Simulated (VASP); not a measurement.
# A VASP study of BiPd (rev-vdW-DF2): structure first, properties next, part 3 of 6

How well does rev-vdW-DF2 reproduce what experiment finds for BiPd? The cell is relaxed first, and properties follow on it. The start is a computed cell from the Materials Project.

VASP 6.6.1; rev-vdW-DF2; plane waves and PAW (Bi_d, Pd).

Still holding for the runs below: The k-mesh is coarse for a metal.

So far. Step 2 (Full relaxation (rev-vdW-DF2)): It ends with a largest force of 0.008 eV/Å and a pressure of -0.02 GPa.

## Step 3: Second relaxation

A relaxation keeps the plane waves of the cell it began with, so it is repeated from the new cell, on a basis made for it.

Input file INCAR:

```
SYSTEM = BiPd
PREC = Accurate
ENCUT = 400
EDIFF = 1E-06
NELM = 100
ISMEAR = 1
SIGMA = 0.2
LREAL = .FALSE.
ALGO = Normal
GGA = MK
AGGAC = 0
LUSE_VDW = .TRUE.
PARAM1 = 0.1234
PARAM2 = 0.711357
ZAB_VDW = -1.8867
LASPH = .TRUE.
NBANDS = 124
LORBIT = 11
LWAVE = .FALSE.
LCHARG = .FALSE.
KPAR = 4
NCORE = 2
IBRION = 2
NSW = 60
ISIF = 3
EDIFFG = -0.01
```

Input file POSCAR:

```
BiPd
1.0
    5.6973817062      0.0000000000      0.0032385482
    0.0000000000     10.7402279680      0.0000000000
   -1.0969154330      0.0000000000      5.5951992080
Bi Pd
8 8
Direct
    0.1139785914      0.2880767290      0.1568619873
    0.8860214086      0.7880767290      0.8431380127
    0.6451971869      0.2938042056      0.5988312722
    0.3548028131      0.7938042056      0.4011687278
    0.1143442213      0.5080828699      0.6576830584
    0.8856557787      0.0080828699      0.3423169416
    0.6465252287      0.5027147116      0.0991597131
    0.3534747713      0.0027147116      0.9008402869
    0.1673941394      0.5610873228      0.1750567673
    0.8326058606      0.0610873228      0.8249432327
    0.5921233754      0.5663929680      0.5859963778
    0.4078766246      0.0663929680      0.4140036222
    0.8344113674      0.7349367156      0.3262646938
    0.1655886326      0.2349367156      0.6737353062
    0.4080901913      0.7300064774      0.9144580005
    0.5919098087      0.2300064774      0.0855419995
```

Input file KPOINTS:

```
Automatic mesh
0
Gamma
4 2 4
0 0 0
```

Potentials, in the order of the species: Bi_d and Pd (PBE family, release 64).

The run is started by

```bash
> mpirun -np 8 vasp_std
```

What it wrote:

```text
[banner, memory and clock lines left out]
running    8 mpi-ranks, on    1 nodes
 distrk:  each k-point on    2 cores,    4 groups
 distr:  one band on    2 cores,    1 groups

 POSCAR found type information on POSCAR BiPd
 POSCAR found :  2 types and      16 ions
 [... a notice as in an earlier step ...]

 [... a notice as in an earlier step ...]

 LDA part: xc-table for (Slater+PW92), standard interpolation
 POSCAR, INCAR and KPOINTS ok, starting setup
 FFT: planning ... GRIDC
 FFT: planning ... GRID_SOFT
 FFT: planning ... GRID
 WAVECAR not read
 entering main loop
       N       E                     dE             d eps       ncg     rms          rms(c)
DAV:   1     0.240667711270E+04    0.24067E+04   -0.80400E+04  4960   0.169E+03
DAV:   2     0.307969069101E+03   -0.20987E+04   -0.20375E+04  4960   0.512E+02
DAV:   3    -0.116367958282E+02   -0.31961E+03   -0.30052E+03  5244   0.202E+02
DAV:   4    -0.339353774219E+02   -0.22299E+02   -0.21513E+02  5712   0.536E+01
DAV:   5    -0.349531478166E+02   -0.10178E+01   -0.10150E+01  5872   0.110E+01    0.120E+01
DAV:   6    -0.341552809971E+02    0.79787E+00   -0.17482E+00  5548   0.536E+00    0.642E+00
DAV:   7    -0.339752901222E+02    0.17999E+00   -0.72277E-01  6360   0.369E+00    0.180E+00
DAV:   8    -0.339504452725E+02    0.24845E-01   -0.23214E-01  5476   0.200E+00    0.740E-01
DAV:   9    -0.339464030516E+02    0.40422E-02   -0.34362E-02  5488   0.102E+00    0.271E-01
DAV:  10    -0.339458491358E+02    0.55392E-03   -0.44491E-03  5364   0.432E-01    0.122E-01
DAV:  11    -0.339457342438E+02    0.11489E-03   -0.83972E-04  6108   0.146E-01    0.451E-02
DAV:  12    -0.339457726080E+02   -0.38364E-04   -0.22009E-04  6248   0.596E-02    0.140E-02
DAV:  13    -0.339457661419E+02    0.64661E-05   -0.29816E-05  5420   0.280E-02    0.645E-03
DAV:  14    -0.339457639109E+02    0.22310E-05   -0.65845E-06  5068   0.133E-02    0.233E-03
DAV:  15    -0.339457637605E+02    0.15041E-06   -0.58676E-07  2704   0.484E-03
   1 F= -.33945764E+02 E0= -.33940682E+02  d E =-.339458E+02
 curvature:   0.00 expect dE= 0.000E+00 dE for cont linesearch  0.000E+00
 trial: gam= 0.00000 g(F)=  0.283E-04 g(S)=  0.377E-03 ort = 0.000E+00 (trialstep = 0.100E+01)
 search vector abs. value=  0.405E-03
 bond charge predicted
       N       E                     dE             d eps       ncg     rms          rms(c)
DAV:   1    -0.339547478271E+02   -0.89839E-02   -0.20507E-01  5684   0.254E+00    0.592E-01
DAV:   2    -0.339474359957E+02    0.73118E-02   -0.32182E-02  5288   0.909E-01    0.248E-01
DAV:   3    -0.339459590630E+02    0.14769E-02   -0.39008E-03  5400   0.360E-01    0.950E-02
DAV:   4    -0.339457493832E+02    0.20968E-03   -0.14844E-03  6580   0.191E-01    0.217E-02
DAV:   5    -0.339457600927E+02   -0.10710E-04   -0.96500E-05  6204   0.576E-02    0.179E-02
DAV:   6    -0.339457654145E+02   -0.53218E-05   -0.17298E-05  4884   0.216E-02    0.878E-03
DAV:   7    -0.339457662117E+02   -0.79722E-06   -0.62197E-06  4780   0.140E-02
   2 F= -.33945766E+02 E0= -.33940700E+02  d E =-.245122E-05
 trial-energy change:   -0.000002  1 .order   -0.000083   -0.000405    0.000239
 step:   0.4434(harm=  0.6294)  dis= 0.00014  next Energy=   -33.945847 (dE=-0.828E-04)
 reached required accuracy - stopping structural energy minimisation
```

It took 3.8 min on 8 MPI ranks of AMD EPYC 7R43, shared host; peak memory 5.2 GiB; 30 min of CPU time.

From OUTCAR (step 3):

```text
  LATTYP: Found a simple monoclinic cell.
 ALAT       =     5.6973826266
 B/A-ratio  =     1.8851161440
 C/A-ratio  =     1.0007592403
 COS(beta)  =    -0.1918258059

 Found     20 irreducible k-points:

   dimension x,y,z NGX =    40 NGY =   70 NGZ =   40
   dimension x,y,z NGXF=    80 NGYF=  140 NGZF=   80

   ENCUT  =  400.0 eV  29.40 Ry    5.42 a.u.   9.29 17.51  9.30*2*pi/ulx,y,z

   NELECT =     200.0000    total number of electrons

 E-fermi :   9.4055

 k-point     1 :       0.0000    0.0000    0.0000
  band No.  band energies     occupation
    ...
     96       7.9068      2.00000
     97       7.9658      2.00000
     98       8.0934      2.00000
     99       8.1330      2.00000
    100       8.7345      2.00002
    101       9.6410     -0.07019
    102       9.8096     -0.01495
    103       9.8658     -0.00536
    104      10.1949     -0.00000
    105      10.2366     -0.00000
    ...

 k-point     2 :       0.2500    0.0000    0.0000
  band No.  band energies     occupation
    ...
     97       8.2054      2.00000
     98       8.5108      2.00000
     99       8.5851      2.00000
    100       8.7883      2.00011
    101       9.2978      1.78098
    102       9.5737      0.00045
    103       9.6820     -0.06479
    104       9.9926     -0.00027
    105      10.5167     -0.00000
    106      10.6365     -0.00000
    ...

Total vdW correction in eV:     33.1680439

  Total        0.1562268      0.1215947      0.1468737      0.0000000      0.0000000     -0.0061284
  in kB        0.7323324      0.5699904      0.6884887      0.0000000      0.0000000     -0.0287278
  external PRESSURE =       0.6636039 kB  Pullay stress =       0.0000000 kB

  energy-cutoff  :      400.00
  volume of cell :      341.79
      direct lattice vectors                 reciprocal lattice vectors
     5.694311111  0.000000000  0.003646938     0.175591827  0.000000000  0.034414228
     0.000000000 10.732884635  0.000000000     0.000000000  0.093171597  0.000000000
    -1.095921209  0.000000000  5.591722278    -0.000114522  0.000000000  0.178813332

 POSITION                                       TOTAL-FORCE (eV/Angst)
 -----------------------------------------------------------------------------------
      0.47726      3.09206      0.87761         0.000051      0.003707      0.002811
      4.12113      8.45850      4.71776        -0.000051      0.003707     -0.002811
      3.01777      3.15311      3.35116         0.003438      0.002112      0.003626
      1.58062      8.51956      2.24421        -0.003438      0.002112     -0.003626
     -0.06956      5.45309      3.67792        -0.000570     -0.002874      0.000284
      4.66795      0.08664      1.91745         0.000570     -0.002874     -0.000284
      3.57267      5.39568      0.55713        -0.001192     -0.004646      0.003272
      1.02572      0.02923      5.03824         0.001192     -0.004646     -0.003272
      0.76116      6.02212      0.97933        -0.004906     -0.001552     -0.003533
      3.83723      0.65568      4.61604         0.004906     -0.001552      0.003533
      2.72980      6.07908      3.27906         0.005975     -0.002681      0.004464
      1.86859      0.71263      2.31630        -0.005975     -0.002681     -0.004464
      4.39376      7.88808      1.82731        -0.000547      0.003986     -0.001771
      0.20463      2.52164      3.76806         0.000547      0.003986      0.001771
      1.32138      7.83500      5.11465        -0.005382      0.001948     -0.005545
      3.27701      2.46856      0.48072         0.005382      0.001948      0.005545
 -----------------------------------------------------------------------------------
    total drift:                               -0.000002     -0.003266      0.000005

  FREE ENERGIE OF THE ION-ELECTRON SYSTEM (eV)
  ---------------------------------------------------
  free  energy   TOTEN  =       -33.9457662117 eV

  energy  without entropy=      -33.9305662387  energy(sigma->0) =      -33.94069955

Total vdW correction in eV:     33.1681934

 total charge
# of ion       s       p       d       tot
------------------------------------------
    1        1.531   1.285   9.946  12.762
    2        1.531   1.285   9.946  12.762
    3        1.520   1.314   9.952  12.786
    4        1.520   1.314   9.952  12.786
    5        1.531   1.285   9.946  12.761
    6        1.531   1.285   9.946  12.761
    7        1.520   1.314   9.952  12.786
    8        1.520   1.314   9.952  12.786
    9        0.420   0.372   8.638   9.429
   10        0.420   0.372   8.638   9.429
   11        0.422   0.380   8.639   9.442
   12        0.422   0.380   8.639   9.442
   13        0.420   0.372   8.638   9.429
   14        0.420   0.372   8.638   9.429
   15        0.422   0.379   8.640   9.441
   16        0.422   0.379   8.640   9.441
--------------------------------------------------
tot         15.568  13.403 148.701 177.672

[... 5 parts as in an earlier step ...]

[... 6 further parts left out ...]
```

CONTCAR:

```
BiPd
   1.00000000000000
     5.6943111107641791    0.0000000000000000    0.0036469383606927
     0.0000000000000000   10.7328846350510450    0.0000000000000000
    -1.0959212094296511    0.0000000000000000    5.5917222784512148
  Bi              Pd
     8     8
Direct
     0.1140046082353713    0.2880919368934900    0.1568742259793705
     0.8859953917646287    0.7880919368934900    0.8431257740206295
     0.6452238251464383    0.2937806157363393    0.5988864560982151
     0.3547761748535617    0.7937806157363394    0.4011135439017849
     0.1143581374615752    0.5080727137124458    0.6576688884648488
     0.8856418625384248    0.0080727137124458    0.3423311115351441
     0.6465042895422807    0.5027237630024255    0.0992131097774814
     0.3534957104577194    0.0027237630024255    0.9007868902225186
     0.1673573345267568    0.5610908740716388    0.1750307134489194
     0.8326426654732432    0.0610908740716388    0.8249692865510807
     0.5921772042030724    0.5663972950323681    0.5860278242057658
     0.4078227957969277    0.0663972950323681    0.4139721757942342
     0.8343935474044489    0.7349451922943199    0.3262438093695272
     0.1656064525955510    0.2349451922943198    0.6737561906304729
     0.4080401313301590    0.7299996091569714    0.9144166053489470
     0.5919598686698410    0.2299996091569713    0.0855833946510530
```

Little changed from the start: no atom moved by 0.005 Å and no cell edge by 0.1 %.

Numbers from this step:

```yaml
free_energy_toten: -33.95 eV
energy_at_zero_smearing: -33.94 eV
fermi_energy: 9.405 eV
pressure: 0.06636 GPa
scf_cycles_over_all_ionic_steps: 22
```

It ends with a largest force of 0.008 eV/Å and a pressure of 0.07 GPa.

(Continued in part 4 of 6.)

[Lines on the potential files, build, host, timing and source positions are cut from VASP's logs without a mark.]

[Logs are printed without paths, hosts, clocks, repeated set-up lines and the standing remarks that a program may print on its own settings, such as how far it seeks lower states.]

[Hosts, paths, dates, database ids (printed as entryN), source tags and the programs' standing remarks are cut or masked in the printed files.]

[A measured line is paired with the nearest computed mode of its activity, which favours agreement.]

[In band tables of VASP the shares of atoms and orbitals are scaled to a sum of 1 inside the atoms' spheres.]
